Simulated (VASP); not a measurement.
# Quasiparticle energies of SiC in VASP, part 2 of 3

How does the gap of SiC change from the starting functional to GW? The cell is of the wurtzite type, one of the forms listed for this formula. The start is a computed cell from the Materials Project.

VASP 6.6.1, plane waves and PAW; the level of theory is named at each step.

So far, gap on the k-mesh (eV): step 3 (empty bands, k-mesh 3×3×2) 2.19.

**4. G0W0, k-mesh 3×3×2**

This step: G0W0 on PBE; plane waves and PAW (Si_GW, C_GW) (VASP 6.6.1).

G0W0 keeps orbitals and screening fixed and shifts each of the lowest NBANDSGW levels once.

Input file INCAR:

```
SYSTEM = SiC
PREC = Accurate
ENCUT = 440
ISMEAR = 0
SIGMA = 0.01
LREAL = .FALSE.
GGA = PE
NBANDS = 96
ALGO = EVGW0
NELMGW = 1
ENCUTGW = 100
NOMEGA = 48
PRECFOCK = Fast
NBANDSGW = 16
LWAVE = .FALSE.
LCHARG = .FALSE.
```

Input file POSCAR:

```
SiC
1.0
    3.0735139282      0.0000000000      0.0000000000
   -1.5367569641      2.6617411407      0.0000000000
    0.0000000000      0.0000000000      5.0452477100
Si C
2 2
Direct
    0.3333333300      0.6666666700      0.4996024000
    0.6666666700      0.3333333300      0.9996024000
    0.3333333300      0.6666666700      0.8753976000
    0.6666666700      0.3333333300      0.3753976000
```

Input file KPOINTS:

```
Automatic mesh
0
Gamma
3 3 2
0 0 0
```

PAW data sets: Si_GW and C_GW (PBE family, release 64).

On the command line:

```
$ mpirun -np 8 vasp_std
```

Output:

```text
[banner, memory and clock lines left out]
running    8 mpi-ranks, on    1 nodes
 distrk:  each k-point on    8 cores,    1 groups
 distr:  one band on    1 cores,    8 groups

 POSCAR found type information on POSCAR SiC
 POSCAR found :  2 types and       4 ions
 [... a notice as in an earlier step ...]

|                                                                             |
|           W    W    AA    RRRRR   N    N  II  N    N   GGGG   !!!           |
|           W    W   A  A   R    R  NN   N  II  NN   N  G    G  !!!           |
|           W    W  A    A  R    R  N N  N  II  N N  N  G       !!!           |
|           W WW W  AAAAAA  RRRRR   N  N N  II  N  N N  G  GGG   !            |
|           WW  WW  A    A  R   R   N   NN  II  N   NN  G    G                |
|           W    W  A    A  R    R  N    N  II  N    N   GGGG   !!!           |
|                                                                             |
|     The default for ENCUTGWSOFT is different in this version of VASP.       |
|     please manually set ENCUTGWSOFT =100 in the INCAR file.                 |
|                                                                             |

 LDA part: xc-table for (Slater+PW92), standard interpolation
 found WAVECAR, reading the header
 POSCAR, INCAR and KPOINTS ok, starting setup
 FFT: planning ... GRIDC
 FFT: planning ... GRID_SOFT
 FFT: planning ... GRID
 reading WAVECAR
 the WAVECAR file was read successfully
 initial charge from wavefunction
 available memory per node:     89.23 GB, setting MAXMEM to     91369

 The Fermi energy was updated, please check that it is located mid-gap
 values below the HOMO (VB) or above the LUMO (CB) will cause erroneous energies
 E-fermi :   9.1360

 calculate exact exchange contribution
 the WAVEDER file was read successfully
energies w=
    0.000    0.000    0.912    0.000    1.821    0.000    2.723    0.000
    3.614    0.000    4.492    0.000    5.356    0.000    6.205    0.000
    7.038    0.000    7.855    0.000    8.658    0.000    9.448    0.000
   10.226    0.000   10.996    0.000   11.758    0.000   12.516    0.000
   13.273    0.000   14.031    0.000   14.794    0.000   15.566    0.000
   16.350    0.000   17.150    0.000   17.972    0.000   18.821    0.000
   19.702    0.000   20.622    0.000   21.589    0.000   22.612    0.000
   23.702    0.000   24.872    0.000   26.138    0.000   27.518    0.000
   29.036    0.000   30.722    0.000   32.616    0.000   34.764    0.000
   37.233    0.000   40.111    0.000   43.518    0.000   47.625    0.000
   52.682    0.000   59.069    0.000   67.395    0.000   78.696    0.000
   94.892    0.000  119.983    0.000  163.913    0.000  260.175    0.000
 responsefunction array rank=     104
 LDA part: xc-table for (Slater+PW92), standard interpolation

 min. memory requirement per mpi rank     55.9 MB, per node    447.3 MB

 allocating   6 responsefunctions rank=   104
 shmem allocating  48 responsefunctions rank=   104
 response function shared by NCSHMEM nodes    1
 Doing            6  frequencies on each core in blocks of           48
NQ=   1    0.0000    0.0000    0.0000,
|.........|.........|.........|.........|.........|.........|.........|.........
 performed         43000 updates of chi_q(r,r)
 total number of BLAS operations          3.43 Gflops
NQ=   2    0.3333   -0.0000    0.0000,
|.........|.........|.........|.........|.........|.........|.........|.........
 performed        123000 updates of chi_q(r,r)
 total number of BLAS operations          9.38 Gflops
NQ=   3    0.3333    0.3333    0.0000,
|.........|.........|.........|.........|.........|.........|.........|.........
 performed        179000 updates of chi_q(r,r)
 total number of BLAS operations         13.01 Gflops
NQ=   4    0.0000    0.0000    0.5000,
|.........|.........|.........|.........|.........|.........|.........|.........
 performed        222000 updates of chi_q(r,r)
 total number of BLAS operations         16.80 Gflops
NQ=   5    0.3333   -0.0000    0.5000,
|.........|.........|.........|.........|.........|.........|.........|.........
 performed        302000 updates of chi_q(r,r)
 total number of BLAS operations         21.79 Gflops
NQ=   6    0.3333    0.3333    0.5000,
|.........|.........|.........|.........|.........|.........|.........|.........
 performed        358000 updates of chi_q(r,r)
 total number of BLAS operations         25.43 Gflops
 resolving degeneracies of screened two electron integrals

 calculate QP shifts <psi_nk| G(iteration)W_0 |psi_nk>: iteration 1
 entering main loop
```

It took 3.2 s on 8 MPI ranks of Intel Xeon Platinum 8375C at 2.90GHz (Ice Lake), shared host; peak memory 0.92 GiB.

Parts of OUTCAR (step 4):

```text
 Found      6 irreducible k-points:

   k-points           NKPTS =      6   k-points in BZ     NKDIM =     18   number of bands    NBANDS=     96

   NELECT =      16.0000    total number of electrons

 E-fermi :   9.1360

 QP shifts <psi_nk| G(iteration)W_0 |psi_nk>: iteration 1
 for sc-GW calculations column KS-energies equals QP-energies in previous step
 and V_xc(KS)=  KS-energies - (<T + V_ion + V_H > + <T+V_H+V_ion>^1  + <V_x>^1)
 k-point   1 :       0.0000    0.0000    0.0000
  band No.  KS-energies  QP-energies   sigma(KS)   V_xc(KS)     V^pw_x(r,r')   Z            occupation Imag(sigma)
    ...
      5       6.7071       6.2461     -14.9858     -14.3954     -17.9608       0.7808       2.0000       0.0981
      6       7.9169       7.6817     -15.0954     -14.7966     -17.3835       0.7870       2.0000       0.0769
      7       8.0388       7.7355     -15.3036     -14.9197     -17.9218       0.7900       2.0000       0.0830
      8       8.0388       7.7355     -15.3036     -14.9197     -17.9218       0.7900       2.0000       0.0830
      9      12.8035      13.4657     -11.3284     -12.1635      -6.4804       0.7930       0.0000      -0.1155
     10      14.2345      14.8952     -11.9106     -12.7566      -6.8557       0.7809       0.0000      -0.1363
     11      14.6353      15.2662     -10.4984     -11.2951      -5.4856       0.7919       0.0000      -0.1357
     12      14.6353      15.2662     -10.4984     -11.2951      -5.4856       0.7919       0.0000      -0.1357
    ...

 k-point   2 :       0.3333   -0.0000    0.0000
  band No.  KS-energies  QP-energies   sigma(KS)   V_xc(KS)     V^pw_x(r,r')   Z            occupation Imag(sigma)
    ...
      5       3.6369       3.0203     -14.5748     -13.7700     -18.1524       0.7662       2.0000       0.1659
      6       5.0549       4.4516     -14.4444     -13.6648     -17.7239       0.7738       2.0000       0.1190
      7       6.1718       5.7494     -14.2224     -13.6847     -16.7254       0.7855       2.0000       0.0877
      8       7.1175       6.7133     -15.0675     -14.5540     -17.8632       0.7872       2.0000       0.0906
      9      11.3416      11.7751     -10.1783     -10.7173      -5.6179       0.8044       0.0000      -0.1013
     10      12.8826      13.3917     -10.6781     -11.3168      -6.0272       0.7971       0.0000      -0.1133
     11      15.2064      15.9512     -11.4581     -12.4040      -6.3847       0.7873       0.0000      -0.1368
     12      15.4158      16.0434     -10.4185     -11.2104      -5.3156       0.7926       0.0000      -0.1448
    ...

 k-point   3 :       0.3333    0.3333    0.0000
  band No.  KS-energies  QP-energies   sigma(KS)   V_xc(KS)     V^pw_x(r,r')   Z            occupation Imag(sigma)
    ...
      5       1.7340       1.0360     -14.2509     -13.3273     -18.3882       0.7558       2.0000       0.2540
      6       3.9480       3.3430     -13.7916     -13.0050     -16.9654       0.7692       2.0000       0.1366
      7       3.9480       3.3430     -13.7916     -13.0050     -16.9654       0.7692       2.0000       0.1366
      8       4.1660       3.5214     -13.9158     -13.0832     -17.0876       0.7741       2.0000       0.1335
      9      10.2333      10.4820      -9.5877      -9.8946      -5.3246       0.8107       0.0000      -0.0934
     10      16.1855      16.8778     -11.3192     -12.2020      -6.1633       0.7842       0.0000      -0.1726
     11      16.8517      17.6471     -11.4429     -12.4611      -6.0459       0.7812       0.0000      -0.1809
     12      16.8517      17.6471     -11.4429     -12.4611      -6.0459       0.7812       0.0000      -0.1809
    ...

[... 8 parts as in an earlier step ...]

[... 3 further parts left out ...]
```

This step gave:

```
quasiparticle gap on the mesh                 : 2.746 eV
smallest direct quasiparticle gap on the mesh : 5.062 eV
gap of the starting orbitals on the mesh      : 2.194 eV
```

GW takes the gap from 2.194 to 2.746 eV. The value holds for 96 bands, ENCUTGW = 100 eV and this mesh, and isn't shown to be converged in them.

**5. Ground state, k-mesh 3×3×4**

This step: PBE; plane waves and PAW (Si_GW, C_GW) (VASP 6.6.1).

Many-body steps start from the orbitals of a self-consistent run, here PBE. EDIFF is tight for accurate orbitals, and a narrow smearing avoids fractional occupations.

Input file INCAR:

```
SYSTEM = SiC
PREC = Accurate
ENCUT = 440
EDIFF = 1E-08
NELM = 100
ISMEAR = 0
SIGMA = 0.01
LREAL = .FALSE.
ALGO = Normal
GGA = PE
NBANDS = 14
LORBIT = 11
LWAVE = .TRUE.
LCHARG = .FALSE.
KPAR = 4
```

POSCAR is that of step 4.

Input file KPOINTS:

```
Automatic mesh
0
Gamma
3 3 4
0 0 0
```

On the command line:

```
$ mpirun -np 8 vasp_std
```

Output:

```text
[banner, memory and clock lines left out]
running    8 mpi-ranks, on    1 nodes
[...]
[... a notice as in an earlier step ...]

 LDA part: xc-table for (Slater+PW92), standard interpolation
 POSCAR, INCAR and KPOINTS ok, starting setup
[...]
entering main loop
       N       E                     dE             d eps       ncg     rms          rms(c)
DAV:   1     0.276931765298E+02    0.27693E+02   -0.67788E+03   294   0.923E+02
DAV:   2    -0.312664783349E+02   -0.58960E+02   -0.53660E+02   402   0.206E+02
DAV:   3    -0.334874609986E+02   -0.22210E+01   -0.22003E+01   336   0.351E+01
DAV:   4    -0.335647843877E+02   -0.77323E-01   -0.77239E-01   396   0.795E+00
[...]
DAV:  14    -0.295439903831E+02    0.10894E-06   -0.21776E-07   400   0.395E-03    0.384E-04
DAV:  15    -0.295439903635E+02    0.19573E-07   -0.98875E-09   248   0.959E-04    0.150E-04
DAV:  16    -0.295439903567E+02    0.68180E-08   -0.38882E-09   234   0.678E-04
   1 F= -.29543990E+02 E0= -.29543990E+02  d E =-.587884E-14
 writing wavefunctions
```

The job ended after 2 s (8 MPI ranks; peak memory 1.1 GiB; 9.9 s of CPU time).

Parts of OUTCAR (step 5):

```text
  Total        1.3581055      1.3581055      0.0093211      0.0000000     -0.0000000      0.0000000
  in kB       52.7182033     52.7182033      0.3618233      0.0000000     -0.0000000      0.0000000
  external PRESSURE =      35.2660767 kB  Pullay stress =       0.0000000 kB

 POSITION                                       TOTAL-FORCE (eV/Angst)
 -----------------------------------------------------------------------------------
     -0.00000      1.77449      2.52062         0.000000     -0.000000     -0.122868
      1.53676      0.88725      5.04324        -0.000000      0.000000     -0.122868
     -0.00000      1.77449      4.41660        -0.000000      0.000000      0.122868
      1.53676      0.88725      1.89397         0.000000     -0.000000      0.122868
 -----------------------------------------------------------------------------------
    total drift:                                0.000001     -0.000000     -0.000184

  FREE ENERGIE OF THE ION-ELECTRON SYSTEM (eV)
  ---------------------------------------------------
  free  energy   TOTEN  =       -29.5439903567 eV

  energy  without entropy=      -29.5439903567  energy(sigma->0) =      -29.54399036

[... 1 part as in an earlier step ...]

[... 2 further parts left out ...]
[key lines of the parts left out:]
E-fermi :   8.0932
```

The cell has a gap of 2.19 eV on this mesh and a pressure of +3.5 GPa, which holds the misfit of the given cell and coordinates with this functional, and any error of cutoff, mesh and data sets. Forces of up to 0.12 eV/Å remain in these settings.

**6. Empty bands, k-mesh 3×3×4**

The empty bands are made again, for the run that follows.

Input file INCAR:

```
SYSTEM = SiC
PREC = Accurate
ENCUT = 440
ISMEAR = 0
SIGMA = 0.01
LREAL = .FALSE.
GGA = PE
NBANDS = 96
ALGO = Exact
NELM = 1
LWAVE = .TRUE.
LCHARG = .FALSE.
LOPTICS = .TRUE.
NEDOS = 1000
CSHIFT = 0.1
```

POSCAR is that of step 5.

KPOINTS is that of step 5.

On the command line:

```
$ mpirun -np 8 vasp_std
```

Output:

```text
[banner, memory and clock lines left out]
running    8 mpi-ranks, on    1 nodes
[...]
[... a notice as in an earlier step ...]

 LDA part: xc-table for (Slater+PW92), standard interpolation
 found WAVECAR, reading the header
  number of bands has changed, file:    14 present:    96
  trying to continue reading WAVECAR, but it might fail
 POSCAR, INCAR and KPOINTS ok, starting setup
[...]
reading WAVECAR
 random initialization beyond band           14
 the WAVECAR file was read successfully
 initial charge from wavefunction
 entering main loop
       N       E                     dE             d eps       ncg     rms          rms(c)
DIA:   1    -0.295439903516E+02   -0.29544E+02    0.00000E+00     0   0.000E+00
   1 F= -.29543990E+02 E0= -.29543990E+02  d E =-.268427E-26
 writing wavefunctions
 optical routines
 imaginary and real dielectric function
 recalculating local potential from charge density
 direction            1
 direction            2
 direction            3
```

Run time: 3.4 s. Hardware: 8 MPI ranks; peak memory 1.1 GiB; 20 s of CPU time.

Parts of OUTCAR (step 6):

```text
  Total        1.3579979      1.3579979      0.0092223      0.0000000      0.0000000     -0.0000000
  in kB       52.7140247     52.7140247      0.3579859      0.0000000      0.0000000     -0.0000000
  external PRESSURE =      35.2620117 kB  Pullay stress =       0.0000000 kB

 POSITION                                       TOTAL-FORCE (eV/Angst)
 -----------------------------------------------------------------------------------
     -0.00000      1.77449      2.52062        -0.000000      0.000000     -0.122867
      1.53676      0.88725      5.04324         0.000000     -0.000000     -0.122867
     -0.00000      1.77449      4.41660        -0.000000      0.000000      0.122867
      1.53676      0.88725      1.89397         0.000000     -0.000000      0.122867
 -----------------------------------------------------------------------------------
    total drift:                                0.000001     -0.000000     -0.000192

  FREE ENERGIE OF THE ION-ELECTRON SYSTEM (eV)
  ---------------------------------------------------
  free  energy   TOTEN  =       -29.5439903516 eV

  energy  without entropy=      -29.5439903516  energy(sigma->0) =      -29.54399035

[... 1 part as in an earlier step ...]

[... 2 further parts left out ...]
[key lines of the parts left out:]
E-fermi :   8.1164
```

**7. G0W0, k-mesh 3×3×4**

This step: G0W0 on PBE; plane waves and PAW (Si_GW, C_GW) (VASP 6.6.1).

The mesh goes to 3×3×4.

Input file INCAR:

```
SYSTEM = SiC
PREC = Accurate
ENCUT = 440
ISMEAR = 0
SIGMA = 0.01
LREAL = .FALSE.
GGA = PE
NBANDS = 96
ALGO = EVGW0
NELMGW = 1
ENCUTGW = 100
NOMEGA = 48
PRECFOCK = Fast
NBANDSGW = 16
LWAVE = .FALSE.
LCHARG = .FALSE.
```

POSCAR is that of step 6.

KPOINTS is that of step 6.

On the command line:

```
$ mpirun -np 8 vasp_std
```

Output:

```text
[banner, memory and clock lines left out]
running    8 mpi-ranks, on    1 nodes
[...]
[... a notice as in an earlier step ...]

 [... a notice as in an earlier step ...]

 LDA part: xc-table for (Slater+PW92), standard interpolation
 found WAVECAR, reading the header
 POSCAR, INCAR and KPOINTS ok, starting setup
[...]
reading WAVECAR
 the WAVECAR file was read successfully
 initial charge from wavefunction
 available memory per node:     89.33 GB, setting MAXMEM to     91474

 The Fermi energy was updated, please check that it is located mid-gap
 values below the HOMO (VB) or above the LUMO (CB) will cause erroneous energies
 E-fermi :   9.1399

 calculate exact exchange contribution
 the WAVEDER file was read successfully
energies w=
    0.000    0.000    0.863    0.000    1.722    0.000    2.574    0.000
    3.416    0.000    4.247    0.000    5.064    0.000    5.866    0.000
    6.653    0.000    7.426    0.000    8.185    0.000    8.932    0.000
[...]
total number of BLAS operations         29.87 Gflops
NQ=   5    0.3333   -0.0000    0.2500,
|.........|.........|.........|.........|.........|.........|.........|.........
 performed        567000 updates of chi_q(r,r)
 total number of BLAS operations         41.03 Gflops
NQ=   6    0.3333    0.3333    0.2500,
|.........|.........|.........|.........|.........|.........|.........|.........
 performed        679000 updates of chi_q(r,r)
 total number of BLAS operations         48.79 Gflops
NQ=   7    0.0000    0.0000    0.5000,
|.........|.........|.........|.........|.........|.........|.........|.........
 performed        757000 updates of chi_q(r,r)
 total number of BLAS operations         55.57 Gflops
NQ=   8    0.3333   -0.0000    0.5000,
|.........|.........|.........|.........|.........|.........|.........|.........
 performed        899000 updates of chi_q(r,r)
 total number of BLAS operations         64.42 Gflops
NQ=   9    0.3333    0.3333    0.5000,
|.........|.........|.........|.........|.........|.........|.........|.........
 performed        998000 updates of chi_q(r,r)
 total number of BLAS operations         70.89 Gflops
 resolving degeneracies of screened two electron integrals

 calculate QP shifts <psi_nk| G(iteration)W_0 |psi_nk>: iteration 1
 entering main loop
```

Wall time 6.2 s (8 MPI ranks); peak memory 0.99 GiB; 43 s of CPU time.

From OUTCAR (step 7):

```text
 QP shifts <psi_nk| G(iteration)W_0 |psi_nk>: iteration 1
 for sc-GW calculations column KS-energies equals QP-energies in previous step
 and V_xc(KS)=  KS-energies - (<T + V_ion + V_H > + <T+V_H+V_ion>^1  + <V_x>^1)
 k-point   1 :       0.0000    0.0000    0.0000
  band No.  KS-energies  QP-energies   sigma(KS)   V_xc(KS)     V^pw_x(r,r')   Z            occupation Imag(sigma)
    ...
      5       6.7113       6.2421     -14.9947     -14.3938     -17.9511       0.7807       2.0000       0.0911
      6       7.9268       7.6984     -15.0876     -14.8007     -17.1325       0.7961       2.0000       0.0631
      7       8.0435       7.7338     -15.3096     -14.9182     -17.8530       0.7911       2.0000       0.0755
      8       8.0435       7.7338     -15.3096     -14.9182     -17.8530       0.7911       2.0000       0.0755
      9      12.8061      13.4905     -11.3077     -12.1656      -6.4939       0.7977       0.0000      -0.1070
     10      14.2401      14.9022     -11.9123     -12.7517      -7.0731       0.7889       0.0000      -0.1227
     11      14.6350      15.2888     -10.4722     -11.2929      -5.4958       0.7967       0.0000      -0.1246
     12      14.6350      15.2888     -10.4722     -11.2929      -5.4958       0.7967       0.0000      -0.1246
    ...

[... 1 part as in an earlier step ...]

[... 2 further parts left out ...]
[key lines of the parts left out:]
E-fermi :   9.1399
```

The gap is now 2.761 eV, +15 meV against the GW run before.

[end of part 2 of 3]

[Lines on the potential files, build, host, timing and source positions are cut from VASP's logs without a mark.]

[Logs are printed without paths, hosts, clocks, repeated set-up lines and the standing remarks that a program may print on its own settings, such as how far it seeks lower states.]

[Hosts, paths, dates, database ids (printed as entryN), source tags and the programs' standing remarks are cut or masked in the printed files.]

[Pressures printed for these runs are not shown converged in the cutoff: they can be off by several GPa and have the wrong sign.]

[In band tables of VASP the shares of atoms and orbitals are scaled to a sum of 1 inside the atoms' spheres.]
